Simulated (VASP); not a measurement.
Computed with PBEsol GGA, VASP's PBE PAW potentials (set 64) (plane waves; VASP 6.6.1).

A VASP calculation is set up with these files.

**INCAR**
```
ALGO = Normal
EDIFF = 1E-7
ENCUT = 400
GGA = PS
ISIF = 2
ISMEAR = -5
LASPH = .TRUE.
LCHARG = .TRUE.
LORBIT = 11
LREAL = .FALSE.
LWAVE = .FALSE.
NEDOS = 601
NELM = 100
PREC = Accurate
SYSTEM = Na2S
```

KPOINTS:
```
Automatic mesh
0
Gamma
7 7 7
0 0 0
```

**POSCAR**
```
Na2S
3.2494930
  0.0000000000   1.0000000546   1.0000000546
  1.0000000546   0.0000000000   1.0000000546
  1.0000000546   1.0000000546   0.0000000000
Na S
2 1
Cart
  0.5000000273   0.5000000273   0.5000000273
  1.5000000819   1.5000000819   1.5000000819
  1.0000000546   0.0000000000   1.0000000546
```

POTCAR, in this order: Na_pv S (PBE.64 set). Program: vasp_std.

The resulting files:

### OSZICAR
```
       N       E                     dE             d eps       ncg     rms          rms(c)
DAV:   1     0.132676482105E+03    0.13268E+03   -0.93214E+03   560   0.128E+03
DAV:   2    -0.615116885243E+00   -0.13329E+03   -0.13139E+03   614   0.338E+02
DAV:   3    -0.109779083532E+02   -0.10363E+02   -0.10321E+02   692   0.946E+01
DAV:   4    -0.111497634564E+02   -0.17186E+00   -0.17179E+00   668   0.133E+01
DAV:   5    -0.111534515835E+02   -0.36881E-02   -0.36880E-02   720   0.193E+00    0.341E+00
DAV:   6    -0.104259123114E+02    0.72754E+00   -0.16090E+00   658   0.737E+00    0.258E+00
DAV:   7    -0.103703606768E+02    0.55552E-01   -0.20019E-01   658   0.241E+00    0.163E+00
DAV:   8    -0.103712770194E+02   -0.91634E-03   -0.13556E-02   614   0.116E+00    0.478E-01
DAV:   9    -0.103712616527E+02    0.15367E-04   -0.20293E-04   692   0.125E-01    0.453E-01
DAV:  10    -0.103727313238E+02   -0.14697E-02   -0.83185E-03   584   0.559E-01    0.530E-01
DAV:  11    -0.103721902428E+02    0.54108E-03   -0.10266E-03   620   0.214E-01    0.229E-01
DAV:  12    -0.103721645446E+02    0.25698E-04   -0.60835E-05   620   0.499E-02    0.123E-01
DAV:  13    -0.103721294436E+02    0.35101E-04   -0.16256E-04   676   0.888E-02    0.964E-03
DAV:  14    -0.103721295652E+02   -0.12160E-06   -0.67416E-06   614   0.178E-02    0.162E-02
DAV:  15    -0.103721293878E+02    0.17738E-06   -0.20854E-07   622   0.342E-03    0.111E-02
DAV:  16    -0.103721292972E+02    0.90591E-07   -0.10830E-06   618   0.629E-03    0.997E-04
DAV:  17    -0.103721293089E+02   -0.11640E-07   -0.17072E-08   304   0.971E-04
   1 F= -.10372129E+02 E0= -.10372129E+02  d E =0.000000E+00
```

OUTCAR:
```
------------------------ aborting loop because EDIFF is reached ----------------------------------------
  FORCE on cell =-STRESS in cart. coord.  units (eV):
  Direction    XX          YY          ZZ          XY          YZ          ZX
  --------------------------------------------------------------------------------------
  Total       -0.0511170     -0.0511170     -0.0511170     -0.0000000     -0.0000000      0.0000000
  in kB       -1.1934362     -1.1934362     -1.1934362     -0.0000000     -0.0000000      0.0000000
  external PRESSURE =      -1.1934362 kB  Pullay stress =       0.0000000 kB
  volume of cell :       68.62
      direct lattice vectors                 reciprocal lattice vectors
     0.000000000  3.249493177  3.249493177    -0.153870149  0.153870149  0.153870149
     3.249493177  0.000000000  3.249493177     0.153870149 -0.153870149  0.153870149
     3.249493177  3.249493177  0.000000000     0.153870149  0.153870149 -0.153870149
 POSITION                                       TOTAL-FORCE (eV/Angst)
 -----------------------------------------------------------------------------------
      1.62475      1.62475      1.62475         0.000000      0.000000     -0.000000
      4.87424      4.87424      4.87424        -0.000000     -0.000000      0.000000
      0.00000      0.00000      0.00000         0.000000     -0.000000      0.000000
 -----------------------------------------------------------------------------------
    total drift:                                0.000000     -0.000000      0.000000
  FREE ENERGIE OF THE ION-ELECTRON SYSTEM (eV)
  ---------------------------------------------------
  free  energy   TOTEN  =       -10.3721293089 eV

  energy  without entropy=      -10.3721293089  energy(sigma->0) =      -10.37212931

 total charge

# of ion       s       p       d       tot
------------------------------------------
    1        0.068   5.992   0.000   6.060
    2        0.068   5.992   0.000   6.060
    3        1.306   2.415   0.000   3.721
--------------------------------------------------
tot          1.442  14.398   0.000  15.840
```
(Selected blocks of OUTCAR.)

The compound is Na2S in the antifluorite structure. It was relaxed first.
